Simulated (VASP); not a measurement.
Wanted: the native input for a VASP 6.6.1 run.

- Task: single point
- Functional: PBE
- Potentials or basis: VASP PAW PBE potentials, release 64 (Ta_pv, Te)
- Cutoff: 520 eV
- k mesh: 12 × 12 × 12
- Occupations: fermi-dirac, width 0.15 eV
- Spin: no spin polarisation
- Dipole correction: no
- Further INCAR settings: ALGO = Normal; EDIFF = 1e-06; NBANDS = 16

The structure of TaTe lies in POSCAR:

```
TaTe
1.0
    0.0000000000      2.8544266668      2.8544266668
    2.8544266668      0.0000000000      2.8544266668
    2.8544266668      2.8544266668      0.0000000000
Ta Te
1 1
Direct
    0.0000000000      0.0000000000      0.0000000000
    0.5000000000      0.5000000000      0.5000000000
```

The cell comes from a database or a generator and needn't be the stable form of this composition.

The cell isn't the ideal one: cell and atoms relaxed tightly for response.

One way to write it, as run:

INCAR

```
SYSTEM = TaTe
PREC     = Accurate       ! precision mode
ENCUT    = 520            ! plane-wave cutoff, eV
EDIFF    = 1E-6           ! SCF threshold, eV
ISMEAR   = -1             ! smearing method
SIGMA    = 0.15           ! smearing width, eV
LREAL    = .False.        ! projectors in reciprocal space
LASPH    = .True.         ! aspherical terms in the spheres
NELM     = 100            ! most SCF steps
ALGO     = Normal         ! electronic algorithm
ISIF     = 2              ! what is computed and relaxed
LWAVE    = .False.        ! write WAVECAR
LCHARG   = .False.        ! write CHGCAR
GGA      = PE             ! functional
NBANDS   = 16             ! bands
```

KPOINTS

```
regular mesh
0
Gamma
  12 12 12
  0 0 0
```

Potentials or basis: VASP PAW PBE potentials, release 64 (Ta_pv, Te).

Run with:

```bash
$ cat potpaw_PBE.64/Ta_pv/POTCAR potpaw_PBE.64/Te/POTCAR > POTCAR
$ mpirun -np 1 vasp_std > vasp.out
```

Results of the run:

```yaml
Pressure: 0.0 GPa
Band_gap_on_the_k_mesh: none (metal or under the smearing width)
```

Wall time 40 s on 1 thread of Intel(R) Xeon(R) Platinum 8488C (Sapphire Rapids), on a shared host, peak memory 0.2 GiB.
